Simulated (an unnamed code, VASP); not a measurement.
## One calculation of CoC, two programs

INCAR

```
SYSTEM = CoC
ALGO     = Normal         ! electronic algorithm
EDIFF    = 1E-6           ! SCF threshold, eV
EDIFFG   = -0.04          ! ionic threshold
ENCUT    = 600            ! plane-wave cutoff, eV
GGA      = PE             ! functional
IBRION   = 2              ! ionic algorithm
ISIF     = 3              ! what is computed and relaxed
ISMEAR   = 0              ! smearing method
LASPH    = .True.         ! aspherical terms in the spheres
LCHARG   = .False.        ! write CHGCAR
LREAL    = .False.        ! projectors in reciprocal space
LWAVE    = .False.        ! write WAVECAR
NELM     = 80             ! most SCF steps
NSW      = 90             ! ionic steps
PREC     = Accurate       ! precision mode
SIGMA    = 0.1            ! smearing width, eV
```

Contents of KPOINTS:

```
k-points
0
Gamma
  8 8 6
  0 0 0
```

File POSCAR:

```
CoC
1.0
    2.4132307967      0.0000000000      0.0000000000
    0.0000000000      2.4132307967      0.0000000000
    0.0000000000      0.0000000000      3.1630560799
Co C
1 1
Direct
    0.5000000000      0.5000000000      0.5000000000
    0.0000000000      0.0000000000      0.0000000000
```

Input for the unnamed code:

```yaml
crystal:
  lattice:
    - [2.4132307967, 0.0, 0.0]
    - [0.0, 2.4132307967, 0.0]
    - [0.0, 0.0, 3.1630560799]
  atoms:
    - { symbol: Co, position: [0.5, 0.5, 0.5] }
    - { symbol: C, position: [0.0, 0.0, 0.0] }
basis:
  ecutwfc: 420
kpoints:
  mp_grid: { grid: [8, 8, 6] }
hamiltonian:
  xc: pbe
scf:
  occupations: { method: gaussian, width: 0.1 }
  lower_state_search: "off"
output:
  forces: true
  stress: true
  eigenvalues: true
relax:
  adjacent_minimum: "off"
  f_tol: 0.04
  max_steps: 70
  cell: { stress_tol: 0.4 }
```

Alike in both runs: task relaxation of cell and atoms; functional PBE; k mesh 8 × 8 × 6; occupations gaussian, width 0.1 eV; no spin polarisation.

```csv
,VASP,unnamed code
version,VASP 6.6.1,unnamed code
potentials or method,"VASP PAW PBE potentials, release 64 (Co, C)","scalar-relativistic, plane waves, PAW"
plane-wave cutoff (eV),600,420
valence electrons in the cell,13,21
```

```csv
,VASP,unnamed code,unnamed code less VASP
"gap on the k mesh at the Fermi level, each at its own relaxed structure (eV)",none,none,-
relaxed volume (Å³/atom),7.68,7.68,+0.004
relaxed cell length with the largest relative difference (Å),2.519,2.508,-0.0109
energy change over the relaxation (meV/atom),-447,-452,-4.7
```

A gap of «none» marks a metal or a gap that the smearing closes. The two sets of potentials don't hold the same shells in valence.

Caveats: the volume moved by over 15 % (VASP). Spin polarisation is off, so any magnetic state and its effect on volume and gap are missing.

Cost of the runs:

- unnamed code: 16 s of wall time on 1 thread of an Arm Neoverse V1, started by `dft run input.yaml --threads 1 --pin off --max-ram 2560MiB --backend cpu --events-out ev --progress --plain --runs-dir out`.

Each run was timed once on a host shared with other jobs, which can slow it. The unnamed code's time covers its whole relaxation, of 10 steps. The unnamed code was a development build. These times show the scale of the cost.
